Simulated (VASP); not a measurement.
Set up this calculation in VASP 6.6.1, as the native input.

* Task: relaxation of cell and atoms
* Functional: PBE
* Potentials or basis: VASP PAW PBE potentials, release 64 (B, P, Ga_d, N)
* Cutoff: 600 eV
* k mesh: 7 × 5 × 1
* Occupations: gaussian, width 0.05 eV
* Spin: no spin polarisation
* Further INCAR settings: ALGO = Normal; EDIFF = 1e-07; IBRION = 2; EDIFFG = -0.02; NSW = 40; ISIF = 3

The structure of GaBPN (an interface model) lies in POSCAR:

```
GaBPN
1.0
    3.2047102931      0.0000000000      0.0000000000
    0.0000000000      4.5321447600      0.0000000000
    0.0000000000      0.0000000000     25.4817462733
B P Ga N
8 8 8 8
Direct
    0.0000000000      0.0000000000      0.0000000000
    0.5000000000      0.5000000000      0.0628824700
    0.0000000000      0.0000000000      0.1257649401
    0.5000000000      0.5000000000      0.1886474101
    0.0000000000      0.0000000000      0.2515298802
    0.5000000000      0.5000000000      0.3144123502
    0.0000000000      0.0000000000      0.3772948202
    0.5000000000      0.5000000000      0.4401772903
    0.0000000000      0.2500000000      0.0628824700
    0.5000000000      0.7500000000      0.0000000000
    0.0000000000      0.2500000000      0.1886474101
    0.5000000000      0.7500000000      0.1257649401
    0.0000000000      0.2500000000      0.3144123502
    0.5000000000      0.7500000000      0.2515298802
    0.0000000000      0.2500000000      0.4401772903
    0.5000000000      0.7500000000      0.3772948202
    0.0000000000      0.0000000000      0.5030597603
    0.5000000000      0.5000000000      0.5651772903
    0.0000000000      0.0000000000      0.6272948202
    0.5000000000      0.5000000000      0.6894123502
    0.0000000000      0.0000000000      0.7515298802
    0.5000000000      0.5000000000      0.8136474101
    0.0000000000      0.0000000000      0.8757649401
    0.5000000000      0.5000000000      0.9378824700
    0.0000000000      0.2500000000      0.5651772903
    0.5000000000      0.7500000000      0.5030597603
    0.0000000000      0.2500000000      0.6894123502
    0.5000000000      0.7500000000      0.6272948202
    0.0000000000      0.2500000000      0.8136474101
    0.5000000000      0.7500000000      0.7515298802
    0.0000000000      0.2500000000      0.9378824700
    0.5000000000      0.7500000000      0.8757649401
```

The input as run:

INCAR

```
SYSTEM = GaBPN
PREC = Accurate
ENCUT = 600
EDIFF = 1E-7
ISMEAR = 0
SIGMA = 0.05
LREAL = .False.
LASPH = .True.
NELM = 60
ALGO = Normal
ISIF = 3
LWAVE = .False.
LCHARG = .False.
GGA = PE
IBRION = 2
NSW = 40
EDIFFG = -0.02
LATTICE_CONSTRAINTS = .FALSE. .FALSE. .TRUE.
KPAR = 8
```

KPOINTS

```
regular mesh
0
Gamma
  7 5 1
  0 0 0
```

Potentials or basis: VASP PAW PBE potentials, release 64 (B, P, Ga_d, N).

The run is started by

```console
$ cat potpaw_PBE.64/B/POTCAR potpaw_PBE.64/P/POTCAR potpaw_PBE.64/Ga_d/POTCAR potpaw_PBE.64/N/POTCAR > POTCAR
$ mpirun -np 8 vasp_std > vasp.out
```

It gave:

| Property | Result |
| --- | --- |
| Relaxed volume | 11.70 Å³/atom |
| Relaxed cell | a = 3.205 Å, b = 4.532 Å, c = 25.767 Å, α = 90.00°, β = 90.00°, γ = 90.00° |
| Space group after relaxing (to 0.05 Å) | Pmn2_1 (No. 31) |
| Energy gained by relaxing | 111.6 meV/atom |
| Ionic steps | 34 |
| Pressure after relaxing | 1.5 GPa |
| Largest force after relaxing | 0.014 eV/Å |
| Band gap on the k mesh | 0.69 eV, direct |

Wall time 84 min on 8 MPI ranks on Intel(R) Xeon(R) Platinum 8488C (Sapphire Rapids) (shared host), peak memory 0.88 GiB a rank.
